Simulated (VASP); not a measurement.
Method: PBE GGA, VASP's PBE PAW potentials (set 64) (plane waves; VASP).

VASP ran on this input.

INCAR:
```
# general
SYSTEM =MoS2
PREC   =Accurate
ENCUT  =400
LREAL  =.FALSE.
LASPH  =.TRUE.

# electronic loop
EDIFF  =1E-6
NELM   =100
ALGO   =Normal
LMAXMIX=4

# smearing
ISMEAR =0
SIGMA  =0.05

# functional
GGA    =PE

# output
LWAVE  =.FALSE.
LCHARG =.TRUE.
```

File KPOINTS:
```
K-points
0
gamma
  7 7 1
```

### POSCAR
```
MoS2
3.1835250
  0.9999999660   0.0000000000   0.0000000000
 -0.4999999830   0.8660255189   0.0000000000
  0.0000000000   0.0000000000   6.9780763997
Mo S
2 4
Cart
  0.5000004830   0.2886748843   1.0567580219
 -0.0000005000   0.5773506346   5.9213183778
 -0.0000005000   0.5773506346   1.5473542030
  0.5000004830   0.2886748843   5.4307221967
  0.5000004830   0.2886748843   6.4117136216
 -0.0000005000   0.5773506346   0.5663627781
```

POTCAR, in this order: Mo_sv S (PBE.64 set). Program: vasp_std.

Output of the run:

OSZICAR:
```
       N       E                     dE             d eps       ncg     rms          rms(c)
DAV:   1     0.376076363675E+03    0.37608E+03   -0.25414E+04   632   0.119E+03
DAV:   2    -0.197757311777E+02   -0.39585E+03   -0.38901E+03   614   0.322E+02
DAV:   3    -0.458880988230E+02   -0.26112E+02   -0.25922E+02   640   0.727E+01
DAV:   4    -0.467079264420E+02   -0.81983E+00   -0.81771E+00   643   0.127E+01
DAV:   5    -0.467348521632E+02   -0.26926E-01   -0.26913E-01   672   0.213E+00    0.336E+01
DAV:   6    -0.445067337556E+02    0.22281E+01   -0.24315E+01   555   0.256E+01    0.131E+01
DAV:   7    -0.440853995766E+02    0.42133E+00   -0.11005E+01   548   0.166E+01    0.819E+00
DAV:   8    -0.436987429904E+02    0.38666E+00   -0.17995E+00   668   0.732E+00    0.275E+00
DAV:   9    -0.437119472738E+02   -0.13204E-01   -0.19221E-01   681   0.206E+00    0.139E+00
DAV:  10    -0.436989620415E+02    0.12985E-01   -0.78827E-02   619   0.154E+00    0.356E-01
DAV:  11    -0.436985879766E+02    0.37406E-03   -0.38077E-03   625   0.338E-01    0.163E-01
DAV:  12    -0.436982806329E+02    0.30734E-03   -0.43211E-04   634   0.923E-02    0.918E-02
DAV:  13    -0.436979973551E+02    0.28328E-03   -0.56499E-04   633   0.117E-01    0.259E-02
DAV:  14    -0.436979656247E+02    0.31730E-04   -0.53644E-05   554   0.339E-02    0.220E-02
DAV:  15    -0.436980198740E+02   -0.54249E-04   -0.54900E-05   546   0.278E-02    0.162E-02
DAV:  16    -0.436981238620E+02   -0.10399E-03   -0.21567E-05   530   0.186E-02    0.861E-03
DAV:  17    -0.436982441242E+02   -0.12026E-03   -0.82549E-06   538   0.114E-02    0.586E-03
DAV:  18    -0.436983230282E+02   -0.78904E-04   -0.17373E-06   456   0.523E-03    0.266E-03
DAV:  19    -0.436983652312E+02   -0.42203E-04   -0.17817E-06   434   0.615E-03    0.177E-03
DAV:  20    -0.436983844126E+02   -0.19181E-04   -0.95098E-07   448   0.312E-03    0.138E-03
DAV:  21    -0.436983863663E+02   -0.19536E-05   -0.88406E-08   409   0.122E-03    0.506E-04
DAV:  22    -0.436983873448E+02   -0.97850E-06   -0.54914E-08   416   0.755E-04
   1 F= -.43698387E+02 E0= -.43698387E+02  d E =-.113812E-18
```

File OUTCAR:
```
------------------------ aborting loop because EDIFF is reached ----------------------------------------
  FORCE on cell =-STRESS in cart. coord.  units (eV):
  Direction    XX          YY          ZZ          XY          YZ          ZX
  --------------------------------------------------------------------------------------
  Total       -0.0890591     -0.0890592     -0.0081400      0.0000000      0.0000000      0.0000000
  in kB       -0.7318092     -0.7318094     -0.0668877      0.0000000      0.0000000      0.0000000
  external PRESSURE =      -0.5101687 kB  Pullay stress =       0.0000000 kB
  volume of cell :      194.98
      direct lattice vectors                 reciprocal lattice vectors
     3.183524892  0.000000000  0.000000000     0.314117224  0.181355633  0.000000000
    -1.591762446  2.757013890  0.000000000     0.000000000  0.362711267  0.000000000
     0.000000000  0.000000000 22.214880670     0.000000000  0.000000000  0.045014872
 POSITION                                       TOTAL-FORCE (eV/Angst)
 -----------------------------------------------------------------------------------
      1.59176      0.91900      3.36422         0.000000     -0.000000      0.017977
     -0.00000      1.83801     18.85067        -0.000000      0.000000     -0.017977
     -0.00000      1.83801      4.92604         0.000000      0.000000      0.015329
      1.59176      0.91900     17.28884         0.000000      0.000000     -0.015329
      1.59176      0.91900     20.41185         0.000000     -0.000000      0.008007
     -0.00000      1.83801      1.80303        -0.000000      0.000000     -0.008007
 -----------------------------------------------------------------------------------
    total drift:                                0.000000     -0.000000      0.000000
  FREE ENERGIE OF THE ION-ELECTRON SYSTEM (eV)
  ---------------------------------------------------
  free  energy   TOTEN  =       -43.6983873448 eV

  energy  without entropy=      -43.6983873448  energy(sigma->0) =      -43.69838734
```
(Selected blocks of OUTCAR.)

The cell holds a wide vacuum, so values per volume refer to the whole cell.

The cell is a sheet with vacuum, built from a database entry that may be metastable or hypothetical.
